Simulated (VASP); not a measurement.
The input files of a VASP run:

**INCAR**
```
SYSTEM = TlNiI3
PREC = Accurate
ENCUT = 400
EDIFF = 1E-6
NELM = 100
ALGO = Normal
LREAL = .FALSE.
LASPH = .TRUE.
ISMEAR = 0
SIGMA = 0.05
GGA = PE
LMAXMIX = 4
ISPIN = 2
MAGMOM = 0.0 2.0 0.0 0.0 0.0
LORBIT = 10
LWAVE = .FALSE.
LCHARG = .FALSE.
ISIF = 2
```

### KPOINTS
```
k-points along high-symmetry lines
6
Line-mode
Reciprocal
  0.000000   0.000000   0.000000 ! GAMMA
  0.000000   0.500000   0.000000 ! X

  0.000000   0.500000   0.000000 ! X
  0.500000   0.500000   0.000000 ! M

  0.500000   0.500000   0.000000 ! M
  0.000000   0.000000   0.000000 ! GAMMA

  0.000000   0.000000   0.000000 ! GAMMA
  0.500000   0.500000   0.500000 ! R

  0.500000   0.500000   0.500000 ! R
  0.000000   0.500000   0.000000 ! X

  0.500000   0.500000   0.500000 ! R
  0.500000   0.500000   0.000000 ! M
```

**POSCAR**
```
TlNiI3
1
    5.3868010000     0.0000000000     0.0000000000
    0.0000000000     5.3868010000     0.0000000000
    0.0000000000     0.0000000000     5.3868010000
Tl Ni I
1 1 3
Direct
  0.0000000000   0.0000000000   0.0000000000
  0.5000000000   0.5000000000   0.5000000000
  0.0000000000   0.5000000000   0.5000000000
  0.5000000000   0.5000000000   0.0000000000
  0.5000000000   0.0000000000   0.5000000000
```

POTCAR, in this order: Tl_d Ni I (PBE.64 set). Program: vasp_std.

The resulting files:

standard output:
```
 POSCAR found type information on POSCAR TlNiI
 POSCAR found :  3 types and       5 ions
 Reading from existing POTCAR
 Reading from existing POTCAR
 LDA part: xc-table for (Slater+PW92), standard interpolation
 POSCAR, INCAR and KPOINTS ok, starting setup
 WAVECAR not read
 entering main loop
       N       E                     dE             d eps       ncg     rms          rms(c)
DAV:   1     0.260673066552E+03    0.26067E+03   -0.16433E+04  3888   0.118E+03
DAV:   2     0.873802352195E+01   -0.25194E+03   -0.24464E+03  4264   0.274E+02
DAV:   3    -0.133653646556E+02   -0.22103E+02   -0.21521E+02  4542   0.808E+01
DAV:   4    -0.140891566470E+02   -0.72379E+00   -0.72142E+00  4818   0.154E+01
DAV:   5    -0.141046224842E+02   -0.15466E-01   -0.15456E-01  4652   0.239E+00    0.123E+01
DAV:   6    -0.174592150011E+02   -0.33546E+01   -0.63566E+01  4652   0.589E+01    0.201E+01
DAV:   7    -0.134050679598E+02    0.40541E+01   -0.86953E+00  4369   0.481E+01    0.559E+00
DAV:   8    -0.135411732518E+02   -0.13611E+00   -0.27787E+00  5094   0.158E+01    0.349E+00
DAV:   9    -0.134606364963E+02    0.80537E-01   -0.54657E-01  4977   0.781E+00    0.150E+00
DAV:  10    -0.134641274326E+02   -0.34909E-02   -0.27851E-02  4666   0.144E+00    0.660E-01
DAV:  11    -0.134654212016E+02   -0.12938E-02   -0.31221E-03  5135   0.515E-01    0.408E-01
DAV:  12    -0.134659116519E+02   -0.49045E-03   -0.14517E-03  4818   0.460E-01    0.201E-01
DAV:  13    -0.134658851477E+02    0.26504E-04   -0.35472E-04  4691   0.215E-01    0.578E-02
DAV:  14    -0.134658979928E+02   -0.12845E-04   -0.34219E-05  4374   0.416E-02    0.389E-02
DAV:  15    -0.134659005927E+02   -0.25999E-05   -0.11238E-05  4274   0.294E-02    0.701E-03
DAV:  16    -0.134659010588E+02   -0.46616E-06   -0.96594E-07  2378   0.798E-03
   1 F= -.13465901E+02 E0= -.13461779E+02  d E =-.824468E-02  mag=    -0.0127
```

File OUTCAR:
```
------------------------ aborting loop because EDIFF is reached ----------------------------------------
  FORCE on cell =-STRESS in cart. coord.  units (eV):
  Direction    XX          YY          ZZ          XY          YZ          ZX
  --------------------------------------------------------------------------------------
  Total        0.6436988      0.6436988      0.6436988      0.0000000      0.0000000     -0.0000000
  in kB        6.5978208      6.5978208      6.5978208      0.0000000      0.0000000     -0.0000000
  external PRESSURE =       6.5978208 kB  Pullay stress =       0.0000000 kB
  volume of cell :      156.31
      direct lattice vectors                 reciprocal lattice vectors
     5.386801000  0.000000000  0.000000000     0.185638935  0.000000000  0.000000000
     0.000000000  5.386801000  0.000000000     0.000000000  0.185638935  0.000000000
     0.000000000  0.000000000  5.386801000     0.000000000  0.000000000  0.185638935
 POSITION                                       TOTAL-FORCE (eV/Angst)
 -----------------------------------------------------------------------------------
      0.00000      0.00000      0.00000         0.000000      0.000000      0.000000
      2.69340      2.69340      2.69340         0.000000      0.000000      0.000000
      0.00000      2.69340      2.69340         0.000000      0.000000      0.000000
      2.69340      2.69340      0.00000         0.000000      0.000000      0.000000
      2.69340      0.00000      2.69340         0.000000      0.000000      0.000000
 -----------------------------------------------------------------------------------
    total drift:                                0.000000      0.000000      0.000000
  FREE ENERGIE OF THE ION-ELECTRON SYSTEM (eV)
  ---------------------------------------------------
  free  energy   TOTEN  =       -13.4659010588 eV

  energy  without entropy=      -13.4576563764  energy(sigma->0) =      -13.46177872

 total charge

# of ion       s       p       d       tot
------------------------------------------
    1        1.284   0.125   9.661  11.070
    2        0.329   0.298   8.430   9.057
    3        1.512   2.752   0.028   4.293
    4        1.512   2.752   0.028   4.293
    5        1.512   2.752   0.028   4.293
--------------------------------------------------
tot          6.150   8.681  18.175  33.006

 magnetization (x)

# of ion       s       p       d       tot
------------------------------------------
    1        0.000   0.000  -0.000   0.000
    2        0.000   0.000   0.000   0.000
    3       -0.000  -0.003  -0.000  -0.003
    4       -0.000  -0.003  -0.000  -0.003
    5       -0.000  -0.003  -0.000  -0.003
--------------------------------------------------
tot         -0.000  -0.009   0.000  -0.009
```
(Selected blocks of OUTCAR.)

Q: The run ends quietly. Is anything wrong with it?

A: The cause: a line-mode KPOINTS file was used for a self-consistent run. The run ends without an error. Against the same run on a regular 3×3×3 mesh, the energy per atom (σ→0) rises by 0.036 eV/atom; the pressure increases by 0.09 GPa; the cell moment is close to zero in both (0.01 μB in size here, 0.07 μB on the mesh). To mend it, correct KPOINTS.
File KPOINTS:
```
Automatic mesh
0
Gamma
3 3 3
0 0 0
```
The mended run (PBE GGA, plane waves, VASP's PBE PAW potentials (set 64)) converges, and its OSZICAR ends with
```
   1 F= -.13643807E+02 E0= -.13641265E+02  d E =-.508361E-02  mag=    -0.0695
```

The structure was generated: TlNiI3 was put into the cubic-perovskite type (Pm-3m), which need not be its known phase. The cell was not relaxed at this level. Both runs started from 2 μB on Ni and lost nearly all of it; no other magnetic start was tried, so a lower magnetic state is possible. The 3×3×3 mesh is coarse for a metal, so the differences between the runs are only rough.
